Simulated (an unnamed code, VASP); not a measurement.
## LaBi (CsCl type (invented)): VASP beside the unnamed code

One calculation is typed for both programs; each brings its own data sets. How far apart do they land? The cell is generated by rule, not measured, and may not be a known phase. The cell is taken from a series of runs on this material, whose earlier steps may have relaxed, scaled, displaced or heated it; both programs get it as it stands.

Program: the unnamed code. Level of theory: plane waves, with VASP 6.6.1 beside it; PBEsol. Results are calculated unless marked as measured.

**1. Starting point**

It takes space group Pm-3m (No. 221, cubic). Conventional cell: a = 4.037 Å, b = 4.037 Å, c = 4.037 Å, α = 90.00°, β = 90.00°, γ = 90.00°. Nearest to La lie 8 Bi at 3.50 Å. Bi has 8 La at 3.50 Å nearest. Farther neighbours are not listed.

**2. The unnamed code: relaxation of cell and atoms, PBEsol**

The unnamed code runs on its default PAW (the set named soft_2) files.

The relaxed volume is the usual yardstick between codes: in a stiff, nearly cubic crystal its relative difference is about their pressure difference at one cell divided by the bulk modulus.

The input, input.yaml:

```yaml
crystal:
  lattice:
    - [4.03741, 0.0, 0.0]
    - [0.0, 4.03741, 0.0]
    - [0.0, 0.0, 4.03741]
  atoms:
    - { symbol: La, position: [0.0, 0.0, 0.0] }
    - { symbol: Bi, position: [0.5, 0.5, 0.5] }
kpoints:
  mp_grid: { grid: [10, 10, 10] }
hamiltonian:
  xc: pbesol
scf:
  occupations: { method: gaussian, width: 0.1 }
output:
  forces: true
  stress: true
  eigenvalues: true
  write_density: true
  write_potential: true
  elf: true
  volumetric_format: npy
relax:
  adjacent_minimum: "off"
  f_tol: 0.005
  max_steps: 80
  cell: { stress_tol: 0.05 }
```

Launch:

```console
dft run input.yaml --threads 2 --pin off --max-ram 5120MiB --backend cpu --events-out ev --progress --plain --runs-dir out
```

Numbers of over 12 decimals in the logs are rounded to 6 here.

What it wrote:

```text
Engine: dft, aarch64-unknown-linux-gnu
Pseudopotentials: kind: paw
Pseudopotential: La, paw, valence charge 11, recommended cutoff 420 eV (normal), La.paw
Pseudopotential: Bi, paw, valence charge 15, recommended cutoff 420 eV (normal), Bi.paw
Functional definition: PBEsol
  exchange = pbesol_x
  correlation = pbesol_c
Crystal: 2 atoms, lattice volume = 65.813 Å³
Basis set: ecut = 420 eV, 1309 PW (Γ), exchange–correlation on 54×54×54 points (8 copies of the dense FFT grid, shifted against one another)
Bands: 17, of which v1, the nominal top of the filled ones, is band 13 counted from 1 (12 counted from 0)
Symmetry: 48 space group operations
Space group: Pm-3m (ITA 221), of the structure as read, at distance tolerance 4.0e-5 Å
k-points: 56 of 1000
Non-local potential: La, projectors of the file, l = 0: 3, l = 1: 2, l = 2: 2, l = 3: 3
Non-local potential: Bi, projectors of the file, l = 0: 2, l = 1: 2, l = 2: 2, l = 3: 2
PAW form: soft (Blöchl's): semilocal exchange-correlation on the pseudo side does not see the compensation charge
PAW frozen core: La, regenerated for the run's functional, and the local potential with it (the file was generated under x = pbe(κ = 0.804, μ = 0.219515), c = pbe(β = 0.066725))
PAW frozen core: Bi, regenerated for the run's functional, and the local potential with it (the file was generated under x = pbe(κ = 0.804, μ = 0.219515), c = pbe(β = 0.066725))
PAW one-centre angular grid: La, 590 points (default); XC on 64 Gauss nodes
PAW one-centre angular grid: Bi, 590 points (default); XC on 64 Gauss nodes
Initial density: superposition of atomic densities (neutral atoms: chi_scale 0, normalization atom), corrected by the library's trained network
Initial wavefunctions: pseudopotential atomic-orbital guess
Functional: x = pbesol(κ = 0.804, μ = 0.123457), c = pbesol(β = 0.046)
SCF iter   1: F=—  HF=-18404.994243 eV  |F-HF|=—  |Δ(HF+E_count)|=         —  Δρ=7.52e-3  dr2=6.90e-2  ethr=1.77e-3  ⟨swp⟩=4.1  Hψ=4079  notcnv=0
preconditioner: auto → Kerker (q_TF=auto, 2.337 Å⁻¹)  [metal: Δε(μ)=0.021 eV  Ē_g=15.923 eV  σ=0.100 eV  W_gap=0.12  n_scr=18 (ndim 8)  ℏωp=22.4 eV  f_vac=0.000  D(μ)=1.89/eV (n_scr^D=18)]
SCF iter   2: F=—  HF=-18404.984614 eV  |F-HF|=—  |Δ(HF+E_count)|=   9.63e-3  Δρ=4.34e-3  dr2=2.16e-2  ethr=2.65e-4  ⟨swp⟩=1.0  Hψ=1400  notcnv=0
SCF iter   3: F=—  HF=-18404.980861 eV  |F-HF|=—  |Δ(HF+E_count)|=   3.75e-3  Δρ=7.73e-4  dr2=3.85e-4  ethr=8.31e-5  ⟨swp⟩=2.0  Hψ=1612  notcnv=0
SCF iter   4: F=—  HF=-18404.980886 eV  |F-HF|=—  |Δ(HF+E_count)|=   2.51e-5  Δρ=2.48e-4  dr2=4.20e-5  ethr=1.48e-6  ⟨swp⟩=2.1  Hψ=1482  notcnv=0
SCF iter   5: F=—  HF=-18404.980943 eV  |F-HF|=—  |Δ(HF+E_count)|=   5.73e-5  Δρ=5.09e-5  dr2=1.44e-6  ethr=1.62e-7  ⟨swp⟩=2.0  Hψ=1126  notcnv=0
SCF iter   6: F=-18404.980943 eV  HF=-18404.980943 eV  |F-HF|=2.64e-9  |Δ(HF+E_count)|=   2.97e-8  Δρ=7.22e-6  dr2=2.24e-8  ethr=3.85e-10  ⟨swp⟩=12.0  Hψ=9040  notcnv=0
SCF 1 converged in 6 iterations: F = -18404.980943 eV  dr2 = 2.24e-8
  Residual-converged pass: ⟨swp⟩=1.0  Hψ=1177  notcnv=0  max |occ|·‖R‖ = 6.9e-9 eV (tolerance 1.0e-8 eV)  dr2=2.24e-8  dr2_onsite=7.02e-9  max |Δocc| = 2.9e-10
  greatest PAW one-centre occupation: 0.987 electrons in one spin orbital (limit 2), on the Bi atom at site 1 (counted from 0), in its partial waves of l = 2
relax step   1: F+E_penalty+E_count = -18404.98094325 eV  Δ(F+E_penalty+E_count) = +0.000e0 eV  max|allowed force component| = 6.741e-29 eV/Å  Δτ_max = 0.0000 Å  P = -2.058 GPa  Ω = 65.813 Å³  (6 SCF iters, dr2 threshold 1.00e-7 eV, accepted)
[...]
relax step   2: F+E_penalty+E_count = -18404.99760353 eV  Δ(F+E_penalty+E_count) = -1.666e-2 eV  max|allowed force component| = 2.301e-29 eV/Å  Δτ_max = 0.0000 Å  P = +0.599 GPa  Ω = 62.487 Å³  energy of the carried Pulay correction = +2.969e-4 eV  (6 SCF iters, dr2 threshold 2.00e-7 eV, accepted)
[...]
relax step   3: F+E_penalty+E_count = -18404.99878427 eV  Δ(F+E_penalty+E_count) = -1.181e-3 eV  max|allowed force component| = 3.767e-29 eV/Å  Δτ_max = 0.0000 Å  P = -0.038 GPa  Ω = 63.206 Å³  energy of the carried Pulay correction = +2.314e-4 eV  (4 SCF iters, dr2 threshold 2.00e-7 eV, accepted)
[...]
relax step   4: F+E_penalty+E_count = -18404.99853948 eV  Δ(F+E_penalty+E_count) = +2.448e-4 eV  max|allowed force component| = 5.903e-29 eV/Å  Δτ_max = 0.0000 Å  P = -0.036 GPa  Ω = 63.206 Å³  stress off target by 3.57e-2 GPa  SCF on the basis re-selected at this cell (its energy is not comparable with the rows above)  (6 SCF iters)
basis re-selected at this cell: Δ(F+E_penalty+E_count) = +2.448e-4 eV, ΔP = +0.002 GPa vs the last step (what re-selecting the basis moved, of the pressure what is left beyond the Pulay correction that the steps carried, after the strain that the cell walked since its last selection, with what the two solves' SCF thresholds leave and, on support functions, any second-order correction that the steps lacked; it is no m [...]
SCF converged after 6 iterations
Free energy (F): -18404.998539 eV
Harris-Foulkes:  -18404.998539 eV  (|F-HF|=7.28e-12)
Internal energy: -18404.985113 eV  (E = F + TS)
E sigma→0 (E₀):  -18404.991826 eV
Entropy (-TS):   -0.013427 eV (-6.713 meV/atom)
Fermi energy:    12.170828 eV
--- Per-component energies (eV) ---
  E_band       = -98.807534
  E_kinetic    = 496.998566
  E_local      = -1750.074122  (includes V_loc(G=0)·N_el)
  E_nonlocal   = 658.055012
  E_hartree    = 570.754289
  E_xc         = -288.454070
  E_vxc        = -291.440388  (∫ρ·V_xc dr)
  E_paw        = -15839.810495  (= ΣΔE_a)
  E_vpaw       = -353.854745  (= ΣTr[D̂ρ^β])
  E_aug_tail   = -0.000462  (compensation charges beyond the density's cutoff)
  E_ewald      = -2252.713092
  E_core_change = 0.259262  (= ΣΔE_core)
  E_smearing   = -0.013427  (= −TS)
  E_closure    = 0.000000  (closes the sum)
  Σ components = -18404.998539   (vs F -18404.998539, Δ=0.00e0)
--- Forces (eV/Å), atoms counted from 1 ---
  atom   1  La    -0.00000000     0.00000000    -0.00000000
  atom   2  Bi     0.00000000    -0.00000000     0.00000000
  max |Σ_I F_I| component: 1.18e-28 eV/Å
--- Stress (GPa, compression-positive) ---
       -0.035713       0.000000      -0.000000
        0.000000      -0.035713       0.000000
       -0.000000       0.000000      -0.035713
  P = ⅓ Tr σ = -0.0357 GPa (-0.357 kbar)
--- Band table (eV; the first three rows and the last of 56) ---
  k-point 0: bands = [... 9 lower, 1.0134, 11.4979, 11.4979, 12.5282, 12.5282, 12.5282, 13.8901, 13.8901]
  k-point 1: bands = [... 9 lower, 1.1159, 11.1373, 11.5403, 12.4230, 12.4230, 12.4627, 13.8707, 13.8912]
  k-point 2: bands = [... 9 lower, 1.3904, 10.1002, 11.6595, 12.1464, 12.1464, 12.8661, 13.8125, 13.8978]
  k-point 55: bands = [... 9 lower, 2.7957, 8.5751, 8.5751, 8.5751, 13.9005, 13.9005, 13.9005, 14.1387]
--- Relaxed structure (3 steps of the walk, 3 accepted, 1 SCFs on fresh bases) ---
  F+E_penalty+E_count = -18404.99853948 eV   max|allowed force component| = 5.903e-29 eV/Å   (the final SCF, on the basis selected at the relaxed cell)
  cell:  # Å, volume = 63.2064 Å³
    - [3.983399, 0, 0]
    - [0, 3.983399, 0.0]
    - [0, 0.0, 3.983399]
  atoms:
    - { symbol: La, position: [0, 0, 0] }
    - { symbol: Bi, position: [0.500000, 0.500000, 0.500000] }
```

It took 10 s on 2 threads of Arm Neoverse V1, shared host.

In the SCF lines HF is the Harris–Foulkes energy and dr2 the Hartree energy of the density residual, in eV; the loop may stop once dr2 is under the threshold and the program's other checks hold. Hψ counts applications of the Hamiltonian.

**3. VASP: relaxation of cell and atoms, PBEsol**

The same cell, functional, mesh and smearing now go to VASP, with its own data sets.

Lines of VASP's logs that name or quote its potential files are left out.

The input, INCAR:

```
SYSTEM = LaBi
PREC     = Accurate       ! precision mode
ENCUT    = 600            ! plane-wave cutoff, eV
EDIFF    = 1E-6           ! SCF threshold, eV
ISMEAR   = 0              ! smearing method
SIGMA    = 0.1            ! smearing width, eV
LREAL    = .FALSE.        ! projectors in reciprocal space
LASPH    = .TRUE.         ! aspherical terms in the spheres
NELM     = 80             ! most SCF steps
ALGO     = Normal         ! electronic algorithm
ISIF     = 3              ! what is computed and relaxed
LWAVE    = .FALSE.        ! write WAVECAR
LCHARG   = .FALSE.        ! write CHGCAR
GGA      = PS             ! functional
IBRION   = 2              ! ionic algorithm
NSW      = 100            ! ionic steps
EDIFFG   = -0.005         ! ionic threshold
```

The input, POSCAR:

```
LaBi
1.0
    4.0374100000      0.0000000000      0.0000000000
    0.0000000000      4.0374100000      0.0000000000
    0.0000000000      0.0000000000      4.0374100000
La Bi
1 1
Direct
    0.0000000000      0.0000000000      0.0000000000
    0.5000000000      0.5000000000      0.5000000000
```

The input, KPOINTS:

```
regular mesh
0
G
  10 10 10
  0 0 0
```

The projector-augmented-wave data sets are La and Bi_d (PBE family, release 64).

Launch:

```console
mpirun -np 1 vasp_std > vasp.out
```

What it wrote:

```text
[banner, memory and clock lines left out]
POSCAR found type information on POSCAR LaBi
 POSCAR found :  2 types and       2 ions
|                                                                             |
|                                                                             |
|     You enforced a specific xc type in the INCAR file but a different       |
|     [... a line on the potential file left out ...]
|     I HOPE YOU KNOW WHAT YOU ARE DOING!                                     |
|                                                                             |

 LDA part: xc-table for (Slater+PW92), standard interpolation
 POSCAR, INCAR and KPOINTS ok, starting setup
 FFT: planning ... GRIDC
 FFT: planning ... GRID_SOFT
 FFT: planning ... GRID
 WAVECAR not read
 entering main loop
N       E                     dE             d eps       ncg     rms          rms(c)
DAV:   1     0.276255892724E+03    0.27626E+03   -0.12388E+04  1912   0.244E+03
DAV:   2     0.191422308626E+02   -0.25711E+03   -0.25434E+03  2568   0.407E+02
DAV:   3    -0.991598323628E+01   -0.29058E+02   -0.28375E+02  2864   0.182E+02
DAV:   4    -0.113511538067E+02   -0.14352E+01   -0.14241E+01  3621   0.340E+01
DAV:   5    -0.114160597649E+02   -0.64906E-01   -0.64685E-01  2595   0.580E+00    0.232E+00
DAV:   6    -0.113687049443E+02    0.47355E-01   -0.12365E-01  3734   0.367E+00    0.131E+00
DAV:   7    -0.113491522910E+02    0.19553E-01   -0.46868E-02  2926   0.274E+00    0.362E-01
DAV:   8    -0.113498677903E+02   -0.71550E-03   -0.44806E-03  3600   0.593E-01    0.161E-01
DAV:   9    -0.113504748948E+02   -0.60710E-03   -0.23512E-03  2855   0.419E-01    0.562E-02
DAV:  10    -0.113506915671E+02   -0.21667E-03   -0.75752E-04  3672   0.172E-01    0.422E-02
DAV:  11    -0.113507983449E+02   -0.10678E-03   -0.36783E-04  2744   0.107E-01    0.217E-02
DAV:  12    -0.113508402674E+02   -0.41923E-04   -0.34085E-04  3568   0.103E-01    0.855E-03
DAV:  13    -0.113508425994E+02   -0.23319E-05   -0.22899E-05  3232   0.285E-02    0.338E-03
DAV:  14    -0.113508426634E+02   -0.64079E-07   -0.15221E-06  2784   0.750E-03
   1 F= -.11350843E+02 E0= -.11344528E+02  d E =-.113508E+02
       N       E                     dE             d eps       ncg     rms          rms(c)
DAV:   1    -0.124241392579E+02   -0.10733E+01   -0.29693E+01  2637   0.731E+01    0.535E+00
DAV:   2    -0.115202143058E+02    0.90392E+00   -0.22940E+00  2791   0.241E+01    0.212E+00
DAV:   3    -0.113610330991E+02    0.15918E+00   -0.81923E-01  2798   0.119E+01    0.285E-01
DAV:   4    -0.113626569043E+02   -0.16238E-02   -0.41956E-02  3411   0.239E+00    0.197E-01
DAV:   5    -0.113633394534E+02   -0.68255E-03   -0.66965E-03  3032   0.719E-01    0.999E-02
DAV:   6    -0.113640918485E+02   -0.75240E-03   -0.30939E-03  3515   0.397E-01    0.499E-02
DAV:   7    -0.113641196703E+02   -0.27822E-04   -0.40587E-04  3395   0.126E-01    0.292E-02
DAV:   8    -0.113641183254E+02    0.13449E-05   -0.27844E-05  3000   0.484E-02    0.261E-02
DAV:   9    -0.113641296685E+02   -0.11343E-04   -0.11024E-04  2781   0.818E-02    0.646E-03
DAV:  10    -0.113641301691E+02   -0.50061E-06   -0.24096E-05  3667   0.382E-02    0.375E-03
DAV:  11    -0.113641314931E+02   -0.13240E-05   -0.15808E-05  2675   0.287E-02    0.103E-03
DAV:  12    -0.113641312565E+02    0.23657E-06   -0.87611E-07  2280   0.930E-03
   2 F= -.11364131E+02 E0= -.11357193E+02  d E =-.132886E-01
       N       E                     dE             d eps       ncg     rms          rms(c)
DAV:   1    -0.114926126070E+02   -0.12848E+00   -0.35900E+00  2632   0.269E+01    0.182E+00
DAV:   2    -0.113862793142E+02    0.10633E+00   -0.29060E-01  3089   0.845E+00    0.669E-01
DAV:   3    -0.113692789320E+02    0.17000E-01   -0.75122E-02  2847   0.372E+00    0.726E-02
DAV:   4    -0.113691561600E+02    0.12277E-03   -0.30959E-03  3502   0.583E-01    0.468E-02
DAV:   5    -0.113691678708E+02   -0.11711E-04   -0.13633E-04  3006   0.735E-02    0.462E-02
DAV:   6    -0.113692085446E+02   -0.40674E-04   -0.13206E-04  3437   0.864E-02    0.292E-02
DAV:   7    -0.113692272888E+02   -0.18744E-04   -0.31810E-04  2921   0.149E-01    0.519E-03
DAV:   8    -0.113692302260E+02   -0.29372E-05   -0.26529E-05  3178   0.477E-02    0.305E-03
DAV:   9    -0.113692301987E+02    0.27286E-07   -0.20999E-06  2965   0.108E-02
   3 F= -.11369230E+02 E0= -.11362427E+02  d E =-.183875E-01
[... lines that VASP prints between these steps are left out, but for these:]
 reached required accuracy - stopping structural energy minimisation
```

(Part 1 of 2 ends here.)

[Lines on the potential files, build, host, timing and source positions are cut from VASP's logs without a mark.]

[Logs are printed without paths, hosts, clocks, repeated set-up lines and the standing remarks that a program may print on its own settings, such as how far it seeks lower states.]

[Hosts, paths, dates, database ids (printed as entryN), source tags and the programs' standing remarks are cut or masked in the printed files.]

[VASP runs that did not converge can be left out without a line of their own.]
